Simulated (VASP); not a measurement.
These are PBEsol GGA, VASP's PBE PAW potentials (set 64) (plane waves; VASP) values and carry that method's errors.

Input for VASP

KPOINTS:
```
Automatic mesh
0
Gamma
8 8 8
0 0 0
```

### POSCAR
```
Pb
1
    0.0000000000     2.5197030000     2.5197030000
    2.5197030000     0.0000000000     2.5197030000
    2.5197030000     2.5197030000     0.0000000000
Pb
1
Direct
  0.0000000000   0.0000000000   0.0000000000
```

INCAR:
```
! general
SYSTEM   =  Pb
PREC     =  Accurate
ENCUT    =  300
LREAL    =  .FALSE.
LASPH    =  .TRUE.

! electronic loop
EDIFF    =  1E-6
NELM     =  100
ALGO     =  Normal
LMAXMIX  =  4

! smearing
ISMEAR   =  -1
SIGMA    =  0.1

! functional
GGA      =  PS

! ions
ISIF     =  2

! output
LWAVE    =  .FALSE.
LCHARG   =  .FALSE.
```

POTCAR, in this order: Pb_d (PBE.64 set). Program: vasp_std.

What VASP printed:

File OUTCAR:
```
 ion  position               nearest neighbor table
   1  0.000  0.000  0.000-
  LATTYP: Found a face centered cubic cell.
 ALAT       =     5.0394060000
 Subroutine PRICEL returns:
 Original cell was already a primitive cell.
 Subroutine GETGRP returns: Found 48 space group operations
The static configuration has the point symmetry O_h .
The dynamic configuration has the point symmetry O_h .
 Subroutine INISYM returns: Found 48 space group operations
 Subroutine IBZKPT returns following result:
 Found     29 irreducible k-points:

 Following reciprocal coordinates:
            Coordinates               Weight
  0.000000  0.000000  0.000000      1.000000
  0.125000  0.000000  0.000000      8.000000
  0.250000  0.000000  0.000000      8.000000
  0.375000  0.000000  0.000000      8.000000
  0.500000  0.000000  0.000000      4.000000
  0.125000  0.125000  0.000000      6.000000
  0.250000  0.125000  0.000000     24.000000
  0.375000  0.125000  0.000000     24.000000
  0.500000  0.125000  0.000000     24.000000
 -0.375000  0.125000  0.000000     24.000000
...
```

File OSZICAR:
```
       N       E                     dE             d eps       ncg     rms          rms(c)
DAV:   1     0.852965697041E+02    0.85297E+02   -0.55174E+03   660   0.998E+02
DAV:   2    -0.479887725926E+00   -0.85776E+02   -0.84228E+02   647   0.278E+02
DAV:   3    -0.395210049351E+01   -0.34722E+01   -0.34661E+01   766   0.655E+01
DAV:   4    -0.401828305850E+01   -0.66183E-01   -0.66165E-01   790   0.992E+00
DAV:   5    -0.402089454117E+01   -0.26115E-02   -0.26114E-02   777   0.171E+00    0.528E-01
DAV:   6    -0.400955693433E+01    0.11338E-01   -0.16021E-02   769   0.224E+00    0.273E-01
DAV:   7    -0.400634296613E+01    0.32140E-02   -0.75351E-03   752   0.142E+00    0.921E-02
DAV:   8    -0.400615383395E+01    0.18913E-03   -0.35191E-04   760   0.390E-01    0.104E-02
DAV:   9    -0.400615291015E+01    0.92380E-06   -0.10068E-05   712   0.572E-02    0.442E-03
DAV:  10    -0.400615325774E+01   -0.34760E-06   -0.99607E-07   448   0.152E-02
   1 F= -.40061533E+01 E0= -.39995259E+01  d E =-.132547E-01
```

**OUTCAR**
```
------------------------ aborting loop because EDIFF is reached ----------------------------------------
  FORCE on cell =-STRESS in cart. coord.  units (eV):
  Direction    XX          YY          ZZ          XY          YZ          ZX
  --------------------------------------------------------------------------------------
  Total       -0.6372747     -0.6372747     -0.6372747      0.0000000      0.0000000     -0.0000000
  in kB      -31.9123800    -31.9123800    -31.9123800      0.0000000      0.0000000     -0.0000000
  external PRESSURE =     -31.9123800 kB  Pullay stress =       0.0000000 kB
  volume of cell :       31.99
      direct lattice vectors                 reciprocal lattice vectors
     0.000000000  2.519703000  2.519703000    -0.198436086  0.198436086  0.198436086
     2.519703000  0.000000000  2.519703000     0.198436086 -0.198436086  0.198436086
     2.519703000  2.519703000  0.000000000     0.198436086  0.198436086 -0.198436086
 POSITION                                       TOTAL-FORCE (eV/Angst)
 -----------------------------------------------------------------------------------
      0.00000      0.00000      0.00000        -0.000000     -0.000000     -0.000000
 -----------------------------------------------------------------------------------
    total drift:                                0.000000      0.000000      0.000000
  FREE ENERGIE OF THE ION-ELECTRON SYSTEM (eV)
  ---------------------------------------------------
  free  energy   TOTEN  =        -4.0061532577 eV

  energy  without entropy=       -3.9928985254  energy(sigma->0) =       -3.99952589
```
(Selected blocks of OUTCAR.)

File OUTCAR:
```
 val. band max:        6.2647821160   @ k =   0.3750   0.2500   0.0000

 cond. band min:       6.6183607686   @ k =  -0.3750   0.2500   0.0000


 Fermi energy:         6.4670109715

 k-point     1 :       0.0000    0.0000    0.0000
  band No.  band energies     occupation
      1     -10.4188      2.00000
      2     -10.4188      2.00000
      3     -10.4188      2.00000
      4     -10.2985      2.00000
      5     -10.2985      2.00000
      6      -4.8995      2.00000
      7      13.5101      0.00000
      8      13.5101      0.00000
      9      13.5101      0.00000
     10      16.2420      0.00000
     11      17.1525      0.00000

 k-point     2 :       0.1250    0.0000    0.0000
  band No.  band energies     occupation
      1     -10.4194      2.00000
      2     -10.4020      2.00000
      3     -10.4020      2.00000
      4     -10.2991      2.00000
      5     -10.2991      2.00000
      6      -4.6154      2.00000
      7      10.8451      0.00000
      8      13.1838      0.00000
      9      13.1838      0.00000
     10      15.6836      0.00000
     11      18.4449      0.00000

 k-point     3 :       0.2500    0.0000    0.0000
  band No.  band energies     occupation
      1     -10.4246      2.00000
      2     -10.3884      2.00000
      3     -10.3884      2.00000
      4     -10.2689      2.00000
      5     -10.2689      2.00000
      6      -3.7734      2.00000
      7       7.1763      0.00166
      8      12.5385      0.00000
      9      12.5385      0.00000
     10      15.2578      0.00000
     11      17.7620      0.00000

 k-point     4 :       0.3750    0.0000    0.0000
  band No.  band energies     occupation
      1     -10.4338      2.00000
      2     -10.4015      2.00000
      3     -10.4015      2.00000
      4     -10.2109      2.00000
      5     -10.2109      2.00000
      6      -2.4895      2.00000
      7       4.0850      2.00000
      8      12.0006      0.00000
      9      12.0006      0.00000
...
```

Lead is a metal: the "val. band max" and "cond. band min" lines give only the mesh levels next to the Fermi energy, and the space between them is not a band gap. At this cut-off the stress carries a Pulay error, which pulls relaxed volumes low. Unless said otherwise, spin-orbit coupling is left out, though it shifts the bands of the heavy elements here.

The structure comes from a computed database's Pb entry; how it stands against other phases isn't given here. The cell was not relaxed at this level. The run is one of a series of settings (GGA = PS against the base run), some of them coarse on purpose.
